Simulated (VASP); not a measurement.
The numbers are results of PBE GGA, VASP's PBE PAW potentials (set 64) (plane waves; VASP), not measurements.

VASP input:

### POSCAR
```
CsPbCl3
1
    5.4727310000     0.0000000000     0.0000000000
    0.0000000000     5.4727310000     0.0000000000
    0.0000000000     0.0000000000     5.4727310000
Cs Pb Cl
1 1 3
Direct
  0.0000000000   0.0000000000   0.0000000000
  0.5000000000   0.5000000000   0.5000000000
  0.0000000000   0.5000000000   0.5000000000
  0.5000000000   0.0000000000   0.5000000000
  0.5000000000   0.5000000000   0.0000000000
```

### KPOINTS
```
Automatic mesh
0
Gamma
3 3 3
0 0 0
```

### INCAR
```
SYSTEM  =  CsPbCl3
PREC  =  Accurate; ENCUT  =  300; LREAL  =  .FALSE.
LASPH  =  .TRUE.
EDIFF  =  1E-6; NELM  =  100; ALGO  =  Normal
LMAXMIX  =  4
ISMEAR  =  0; SIGMA  =  0.01
GGA  =  PE
ISIF  =  2
LWAVE  =  .FALSE.; LCHARG  =  .FALSE.
```

POTCAR, in this order: Cs_sv Pb_d Cl (PBE.64 set). Program: vasp_std.

Output

File OSZICAR:
```
       N       E                     dE             d eps       ncg     rms          rms(c)
DAV:   1     0.339106940796E+03    0.33911E+03   -0.15107E+04   208   0.104E+03
DAV:   2     0.158317062808E+02   -0.32328E+03   -0.31694E+03   254   0.303E+02
DAV:   3    -0.169040905375E+02   -0.32736E+02   -0.32638E+02   240   0.108E+02
DAV:   4    -0.180798056391E+02   -0.11757E+01   -0.11746E+01   310   0.261E+01
DAV:   5    -0.180912131068E+02   -0.11407E-01   -0.11405E-01   262   0.198E+00    0.648E+00
DAV:   6    -0.174064878790E+02    0.68473E+00   -0.15457E+00   292   0.131E+01    0.424E+00
DAV:   7    -0.173804716997E+02    0.26016E-01   -0.60007E-01   284   0.506E+00    0.193E+00
DAV:   8    -0.173916509787E+02   -0.11179E-01   -0.79516E-02   306   0.262E+00    0.301E-01
DAV:   9    -0.173909548406E+02    0.69614E-03   -0.18353E-02   314   0.120E+00    0.123E-01
DAV:  10    -0.173913237837E+02   -0.36894E-03   -0.19653E-03   284   0.332E-01    0.283E-02
DAV:  11    -0.173913709293E+02   -0.47146E-04   -0.17973E-04   276   0.995E-02    0.215E-02
DAV:  12    -0.173913738283E+02   -0.28989E-05   -0.32641E-05   258   0.861E-02    0.794E-03
DAV:  13    -0.173913730830E+02    0.74524E-06   -0.50896E-06   270   0.196E-02
   1 F= -.17391373E+02 E0= -.17391373E+02  d E =-.101654E-72
```

OUTCAR:
```
------------------------ aborting loop because EDIFF is reached ----------------------------------------
  FORCE on cell =-STRESS in cart. coord.  units (eV):
  Direction    XX          YY          ZZ          XY          YZ          ZX
  --------------------------------------------------------------------------------------
  Total        3.6100118      3.6100118      3.6100118     -0.0000000     -0.0000000      0.0000000
  in kB       35.2863629     35.2863629     35.2863629     -0.0000000     -0.0000000      0.0000000
  external PRESSURE =      35.2863629 kB  Pullay stress =       0.0000000 kB
  volume of cell :      163.91
      direct lattice vectors                 reciprocal lattice vectors
     5.472731000  0.000000000  0.000000000     0.182724128  0.000000000  0.000000000
     0.000000000  5.472731000  0.000000000     0.000000000  0.182724128  0.000000000
     0.000000000  0.000000000  5.472731000     0.000000000  0.000000000  0.182724128
 POSITION                                       TOTAL-FORCE (eV/Angst)
 -----------------------------------------------------------------------------------
      0.00000      0.00000      0.00000         0.000000      0.000000      0.000000
      2.73637      2.73637      2.73637         0.000000      0.000000      0.000000
      0.00000      2.73637      2.73637         0.000000      0.000000      0.000000
      2.73637      0.00000      2.73637         0.000000      0.000000      0.000000
      2.73637      2.73637      0.00000         0.000000      0.000000      0.000000
 -----------------------------------------------------------------------------------
    total drift:                                0.000000     -0.000000     -0.000000
  FREE ENERGIE OF THE ION-ELECTRON SYSTEM (eV)
  ---------------------------------------------------
  free  energy   TOTEN  =       -17.3913730830 eV

  energy  without entropy=      -17.3913730830  energy(sigma->0) =      -17.39137308
```
(Selected blocks of OUTCAR.)

**OUTCAR**
```
 val. band max:        1.2753711175   @ k =   0.3333   0.3333   0.3333

 cond. band min:       5.5195448463   @ k =   0.3333   0.3333   0.3333


 Fermi energy:         1.4025239314

 k-point     1 :       0.0000    0.0000    0.0000
  band No.  band energies     occupation
      1     -19.0155      2.00000
      2     -14.4367      2.00000
      3     -14.4367      2.00000
      4     -14.0467      2.00000
      5     -14.0467      2.00000
      6     -14.0467      2.00000
      7     -13.1683      2.00000
      8     -12.0196      2.00000
      9     -12.0196      2.00000
     10      -5.8451      2.00000
     11      -5.8451      2.00000
     12      -5.8451      2.00000
     13      -4.0450      2.00000
     14      -2.6640      2.00000
     15      -2.6640      2.00000
     16      -2.6640      2.00000
     17      -0.4995      2.00000
     18      -0.4995      2.00000
     19      -0.4995      2.00000
     20      -0.3546      2.00000
     21      -0.3546      2.00000
     22      -0.3546      2.00000
     23       5.7217      0.00000
     24       6.4926      0.00000
     25       6.4926      0.00000
     26       7.4526      0.00000

 k-point     2 :       0.3333    0.0000    0.0000
  band No.  band energies     occupation
      1     -19.0128      2.00000
      2     -14.4361      2.00000
      3     -14.3214      2.00000
      4     -14.0485      2.00000
      5     -14.0485      2.00000
      6     -14.0465      2.00000
      7     -12.9952      2.00000
      8     -12.3988      2.00000
      9     -12.0176      2.00000
     10      -5.8207      2.00000
     11      -5.8200      2.00000
     12      -5.8200      2.00000
     13      -5.0639      2.00000
     14      -2.6120      2.00000
     15      -2.6120      2.00000
     16      -1.2128      2.00000
     17      -0.6057      2.00000
     18      -0.5754      2.00000
     19      -0.5754      2.00000
     20      -0.4592      2.00000
     21      -0.4592      2.00000
     22       0.1865      2.00000
...
```

At this cut-off the stress carries a Pulay error, which pulls relaxed volumes low. Unless said otherwise, spin-orbit coupling is left out, though it shifts the bands of the heavy elements here.

The structure comes from a computed database's CsPbCl3 entry; how it stands against other phases isn't given here. The cell is the cubic perovskite with that entry's lattice scaled by 0.98 (volume -5.9 %), and it was not relaxed. The 3 3 3 Gamma mesh misses the R point (0.5 0.5 0.5), where cubic CsPbCl3 has both band edges, so the band edges printed above are only those of the mesh and make the gap far too wide.
